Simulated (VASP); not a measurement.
# BiClO (P4/nmm) in VASP: single point with PBEsol

Aim: the single point of BiClO with PBEsol.

All numbers are computed with VASP 6.6.1; they aren't measurements. Logs are shortened: lines on timing, memory, paths and dates and some standing lists are left out, and cuts for length are marked.

## Step 1: The structure

It takes space group P4/nmm (No. 129, tetragonal). Conventional cell: a = 3.879 Å, b = 3.879 Å, c = 7.367 Å, α = 90.00°, β = 90.00°, γ = 90.00°. Around Bi (site symmetry 4mm) lie 4 O at 2.31 Å. Around O (site symmetry -4m2) lie 4 Bi at 2.31 Å. Around Cl (site symmetry 4mm) lie 4 Bi at 3.04 Å and 4 O at 3.23 Å.

The cell was built by a generator and isn't the measured one.

## Step 2: Single point, PBEsol

File INCAR:

```
  PREC = Accurate
  ENCUT = 520
  EDIFF = 1E-6
  ISMEAR = 0
  SIGMA = 0.05
  LREAL = F
  LASPH = T
  NELM = 60
  ALGO = Normal
  ISIF = 2
  LWAVE = F
  LCHARG = F
  GGA = PS
  NBANDS = 37
```

File KPOINTS:

```
Automatic mesh
0
Gamma
  8 8 4
```

File POSCAR:

```
BiClO
1.0
    3.8794622224      0.0000000000      0.0000000000
    0.0000000000      3.8794622224      0.0000000000
    0.0000000000      0.0000000000      7.3666719268
Bi O Cl
2 2 2
Direct
    0.5000000000      0.0000000000      0.1712657479
    0.0000000000      0.5000000000      0.8287342521
    0.0000000000      0.0000000000      0.0000000000
    0.5000000000      0.5000000000      0.0000000000
    0.5000000000      0.0000000000      0.6496278315
    0.0000000000      0.5000000000      0.3503721685
```

Potentials or basis: VASP PAW PBE potentials, release 64 (Bi_d, O, Cl).

The run is started by

```console
$ cat potpaw_PBE.64/Bi_d/POTCAR potpaw_PBE.64/O/POTCAR potpaw_PBE.64/Cl/POTCAR > POTCAR
$ mpirun -np 1 vasp_std > vasp.out
```

OUTCAR:

```text
PREC = Accurate
   ENCUT = 520
   EDIFF = 1E-6
   ISMEAR = 0
   LREAL = F
   LASPH = T
   NELM = 60
   ISIF = 2
   GGA = PS

 ion  position               nearest neighbor table
   1  0.500  0.000  0.171-   3 2.31   4 2.31   4 2.31   3 2.31   6 3.04   6 3.04   6 3.04   6 3.04
                             2 3.73   2 3.73   2 3.73   2 3.73
   2  0.000  0.500  0.829-   3 2.31   4 2.31   3 2.31   4 2.31   5 3.04   5 3.04   5 3.04   5 3.04
                             1 3.73   1 3.73   1 3.73   1 3.73
   3  0.000  0.000  0.000-   1 2.31   2 2.31   2 2.31   1 2.31
   4  0.500  0.500  0.000-   1 2.31   2 2.31   1 2.31   2 2.31
   5  0.500  0.000  0.650-   2 3.04   2 3.04   2 3.04   2 3.04
   6  0.000  0.500  0.350-   1 3.04   1 3.04   1 3.04   1 3.04

  LATTYP: Found a simple tetragonal cell.
 ALAT       =     3.8794622224
 C/A-ratio  =     1.8988899761

  Lattice vectors:

 A1 = (   3.8794622224,   0.0000000000,   0.0000000000)
 A2 = (   0.0000000000,   3.8794622224,   0.0000000000)
 A3 = (   0.0000000000,   0.0000000000,   7.3666719268)

Analysis of symmetry for initial positions (statically):
=====================================================================
 Subroutine PRICEL returns:
 Original cell was already a primitive cell.

 Routine SETGRP: Setting up the symmetry group for a
 simple tetragonal supercell.

 Subroutine GETGRP returns: Found 16 space group operations
 (whereof  8 operations were pure point group operations)
 out of a pool of 16 trial point group operations.

The static configuration has the point symmetry D_2d.
 The point group associated with its full space group is D_4h.

Analysis of symmetry for dynamics (positions and initial velocities):
=====================================================================
 Subroutine PRICEL returns:
 Original cell was already a primitive cell.

 Routine SETGRP: Setting up the symmetry group for a
 simple tetragonal supercell.

 Subroutine GETGRP returns: Found 16 space group operations
 (whereof  8 operations were pure point group operations)
 out of a pool of 16 trial point group operations.

The dynamic configuration has the point symmetry D_2d.
 The point group associated with its full space group is D_4h.

 Subroutine INISYM returns: Found 16 space group operations
 (whereof  8 operations are pure point group operations),
 and found     1 'primitive' translations

----------------------------------------------------------------------------------------

                                     Primitive cell

  volume of cell :     110.8701

  direct lattice vectors                    reciprocal lattice vectors
     3.879462222  0.000000000  0.000000000     0.257767686  0.000000000  0.000000000
     0.000000000  3.879462222  0.000000000     0.000000000  0.257767686  0.000000000
     0.000000000  0.000000000  7.366671927     0.000000000  0.000000000  0.135746509

  length of vectors
     3.879462222  3.879462222  7.366671927     0.257767686  0.257767686  0.135746509

  position of ions in fractional coordinates (direct lattice)
     0.500000000  0.000000000  0.171265748
     0.000000000  0.500000000  0.828734252
     0.000000000  0.000000000  0.000000000
     0.500000000  0.500000000  0.000000000
     0.500000000  0.000000000  0.649627831
     0.000000000  0.500000000  0.350372169

  ion indices of the primitive-cell ions
   primitive index   ion index
                 1           1
                 2           2
                 3           3
                 4           4
                 5           5
                 6           6

----------------------------------------------------------------------------------------

 KPOINTS: Automatic mesh

Automatic generation of k-mesh.
 Grid dimensions read from file:
 generate k-points for:    8    8    4

 Generating k-lattice:

  Cartesian coordinates                     Fractional coordinates (reciprocal lattice)
     0.032220961  0.000000000  0.000000000     0.125000000  0.000000000  0.000000000
     0.000000000  0.032220961  0.000000000     0.000000000  0.125000000  0.000000000
     0.000000000  0.000000000  0.033936627     0.000000000  0.000000000  0.250000000

  Length of vectors
     0.032220961  0.032220961  0.033936627

  Shift w.r.t. Gamma in fractional coordinates (k-lattice)
     0.000000000  0.000000000  0.000000000

 Subroutine IBZKPT returns following result:
 ===========================================

 Found     45 irreducible k-points:

 Following reciprocal coordinates:
            Coordinates               Weight
  0.000000  0.000000  0.000000      1.000000
  0.125000  0.000000  0.000000      4.000000
  0.250000  0.000000  0.000000      4.000000
  0.375000  0.000000  0.000000      4.000000
  0.500000  0.000000  0.000000      2.000000
  0.125000  0.125000  0.000000      4.000000
[... 16 lines left out ...]
  0.375000  0.125000  0.250000     16.000000
  0.500000  0.125000  0.250000      8.000000
 [... further k-points ...]
   k-points           NKPTS =     45   k-points in BZ     NKDIM =     45   number of bands    NBANDS=     37
   number of dos      NEDOS =    301   number of ions     NIONS =      6
   total plane-waves  NPLWV =  50400
   dimension x,y,z NGX =    30 NGY =   30 NGZ =   56
   dimension x,y,z NGXF=    60 NGYF=   60 NGZF=  112
   ions per type =               2   2   2
   NGX,Y,Z   is equivalent  to a cutoff of  12.86, 12.86, 12.64 a.u.
   NGXF,Y,Z  is equivalent  to a cutoff of  25.71, 25.71, 25.28 a.u.
 SYSTEM =  unknown system
   PREC   = accura    normal or accurate (medium, high low for compatibility)
   ISTART =      0    job   : 0-new  1-cont  2-samecut
   ICHARG =      2    charge: 1-file 2-atom 10-const
   ISPIN  =      1    spin polarized calculation?
   LNONCOLLINEAR =      F non collinear calculations
   LSORBIT =      F    spin-orbit coupling
   LASPH  =      T    aspherical Exc in radial PAW
   ENCUT  =  520.0 eV  38.22 Ry    6.18 a.u.   7.21  7.21 13.70*2*pi/ulx,y,z
   NELM   =     60;   NELMIN=  2; NELMDL= -5     # of ELM steps
   EDIFF  = 0.1E-05   stopping-criterion for ELM
   LREAL  =      F    real-space projection
   EDIFFG = 0.1E-04   stopping-criterion for IOM
   NSW    =      0    number of steps for IOM
   IBRION =     -1    ionic relax: 0-MD 1-quasi-New 2-CG
   NFREE  =      0    steps in history (QN), initial steepest desc. (CG)
   ISIF   =      2    stress and relaxation
   ISYM   =      2    0-nonsym 1-usesym 2-fastsym
   POTIM  = 0.5000    time-step for ionic-motion
   TEBEG  =    0.0;   TEEND  =   0.0 temperature during run
   PSTRESS=    0.0 pullay stress
   NELECT =      56.0000    total number of electrons
   NUPDOWN=      -1.0000    fix difference up-down
   EMIN   =  10.00;   EMAX   =-10.00  energy-range for DOS
   EFERMI =   0.00;   METHOD = LEGACY
   ISMEAR =     0;   SIGMA  =   0.05  broadening in eV -4-tet -1-fermi 0-gaus
   EFERMI_NEDOS =   21; number of points for ismear=-14 and -15
   IALGO  =     38    algorithm
   IMIX   =      4    mixing-type and parameters
     AMIX     =   0.40;   BMIX     =  1.00
     AMIX_MAG =   1.60;   BMIX_MAG =  1.00
  volume/ion in A,a.u.               =      18.48       124.70
  Fermi-wavevector in a.u.,A,eV,Ry     =   1.303765  2.463759 23.127233  1.699804
  Thomas-Fermi vector in A             =   2.434746
   LORBIT       =      0    0 simple, 1 ext, 2 COOP (PROOUT), +10 PAW based schemes
   GGA     = PS    functional components
   LHFCALC =     F    Hartree Fock is set to
   AEXX    =    0.0000 exact exchange contribution
   IVDW    =     0    specifies the selected vdW correction
   LEPSILON=     F    determine dielectric tensor
   LRPA    =     F    only Hartree local field effects (RPA)
 non-spin polarized calculation
 Gauss-broadening in eV      SIGMA  =   0.05
  energy-cutoff  :      520.00
  volume of cell :      110.87
 maximum number of plane-waves:      3024
 NGX is ok and might be reduce to    30
   NGX = 15   NGY = 15   NGZ = 27

 number of electron      55.9999991 magnetization

 Free energy of the ion-electron system (eV)
  ---------------------------------------------------
  ext. energy  EPLUGINS =         0.00000000
  ---------------------------------------------------
  free energy    TOTEN  =       -30.86853156 eV

  energy without entropy =      -30.86853156  energy(sigma->0) =      -30.86853156

 E-fermi :   4.9163     XC(G=0): -10.5499

 val. band max:        4.7024444573   @ k =   0.3750   0.0000   0.5000
 cond. band min:       7.2274773532   @ k =   0.0000   0.0000   0.5000
 fundamental gap:      2.5250328959
 Fermi energy:         4.9163256931

 k-point     1 :       0.0000    0.0000    0.0000
  band No.  band energies     occupation
      1     -17.1496      2.00000
      2     -16.9428      2.00000
      3     -16.9428      2.00000
      4     -16.9389      2.00000
      5     -16.9326      2.00000
      6     -16.8977      2.00000
[... 29 lines left out ...]
     36      13.7623      0.00000
     37      14.0488      0.00000

 k-point     2 :       0.1250    0.0000    0.0000
  band No.  band energies     occupation
      1     -17.1442      2.00000
      2     -16.9429      2.00000
      3     -16.9413      2.00000
      4     -16.9350      2.00000
      5     -16.9257      2.00000
      6     -16.8973      2.00000
[... 29 lines left out ...]
     36      14.0697      0.00000
     37      14.1015      0.00000

 k-point     3 :       0.2500    0.0000    0.0000
  band No.  band energies     occupation
      1     -17.1311      2.00000
      2     -16.9625      2.00000
      3     -16.9404      2.00000
      4     -16.9375      2.00000
      5     -16.9145      2.00000
      6     -16.9072      2.00000
[... 29 lines left out ...]
     36      14.1342      0.00000
     37      14.6831      0.00000
[... 761 lines left out ...]
 k-point    23 :       0.3750    0.1250    0.2500
  band No.  band energies     occupation
      1     -17.1152      2.00000
      2     -17.0396      2.00000
      3     -16.9290      2.00000
      4     -16.9271      2.00000
      5     -16.9154      2.00000
      6     -16.9086      2.00000
[... 29 lines left out ...]
     36      14.7665      0.00000
     37      14.8917      0.00000

 k-point    24 :       0.5000    0.1250    0.2500
  band No.  band energies     occupation
      1     -17.0870      2.00000
      2     -17.0870      2.00000
      3     -16.9207      2.00000
      4     -16.9207      2.00000
      5     -16.9200      2.00000
      6     -16.9200      2.00000
[... 29 lines left out ...]
     36      14.4689      0.00000
     37      14.9284      0.00000

 [... further k-points ...]

------------------------ aborting loop because EDIFF is reached ----------------------------------------

  FORCE on cell =-STRESS in cart. coord.  units (eV):
  Direction    XX          YY          ZZ          XY          YZ          ZX
  --------------------------------------------------------------------------------------
  -------------------------------------------------------------------------------------
  Total        0.0494869      0.0494869      0.0585769      0.0000000      0.0000000      0.0000000
  in kB        0.7151325      0.7151325      0.8464912      0.0000000      0.0000000      0.0000000
  external PRESSURE =       0.7589187 kB  Pullay stress =       0.0000000 kB

 VOLUME and BASIS-vectors are now :
 -----------------------------------------------------------------------------
  energy-cutoff  :      520.00
  volume of cell :      110.87
      direct lattice vectors                 reciprocal lattice vectors
     3.879462222  0.000000000  0.000000000     0.257767686  0.000000000  0.000000000
     0.000000000  3.879462222  0.000000000     0.000000000  0.257767686  0.000000000
     0.000000000  0.000000000  7.366671927     0.000000000  0.000000000  0.135746509

 POSITION                                       TOTAL-FORCE (eV/Angst)
 -----------------------------------------------------------------------------------
      1.93973      0.00000      1.26166        -0.000000      0.000000      0.051016
      0.00000      1.93973      6.10501         0.000000      0.000000     -0.051016
      0.00000      0.00000      0.00000         0.000000      0.000000     -0.000000
      1.93973      1.93973      0.00000         0.000000     -0.000000     -0.000000
      1.93973      0.00000      4.78560        -0.000000     -0.000000     -0.003125
      0.00000      1.93973      2.58108         0.000000      0.000000      0.003125
 -----------------------------------------------------------------------------------
    total drift:                                0.000000      0.000000      0.000000

  FREE ENERGIE OF THE ION-ELECTRON SYSTEM (eV)
  ---------------------------------------------------
  free  energy   TOTEN  =       -30.8685315641 eV

  energy  without entropy=      -30.8685315641  energy(sigma->0) =      -30.86853156
```

Wall time 3.7 min (1 thread of AMD EPYC 7R43 (Zen 3), shared host); peak memory 0.26 GiB.

Results:

* Free energy: -30.8685 eV
* Pressure: 0.1 GPa
* Largest force: 0.051 eV/Å
* Band gap on the k mesh: 2.53 eV, indirect (least direct gap 2.91 eV)

Forces on the atoms (eV/Å):
```
Bi   0.000  0.000  0.051
Bi   0.000  0.000 -0.051
O    0.000  0.000  0.000
O    0.000  0.000  0.000
Cl   0.000  0.000 -0.003
Cl   0.000  0.000  0.003
```

Levels at points of the mesh, in eV from the valence-band top:
```csv
k point,band 26,band 27,band 28,band 29,band 30,band 31
"(0.00, 0.00, 0.00)",-1.10,-0.98,-0.80,3.04,3.72,5.33
"(0.50, 0.00, 0.00)",-0.94,-0.08,-0.08,4.54,4.54,5.18
"(0.50, 0.50, 0.00)",-0.75,-0.62,-0.62,4.09,4.09,5.78
"(0.00, 0.00, 0.50)",-0.85,-0.41,-0.39,2.53,2.93,5.33
"(0.50, 0.00, 0.50)",-0.73,-0.07,-0.07,4.33,4.33,5.26
"(0.50, 0.50, 0.50)",-1.44,-0.62,-0.62,4.50,4.50,6.02
```

Caveat: the PAW data sets were made with another functional, which shifts forces and pressure a little; spin-orbit coupling is left out, which as a rule narrows the gap of such compounds by several tenths of an eV. A k mesh can miss the band edges.
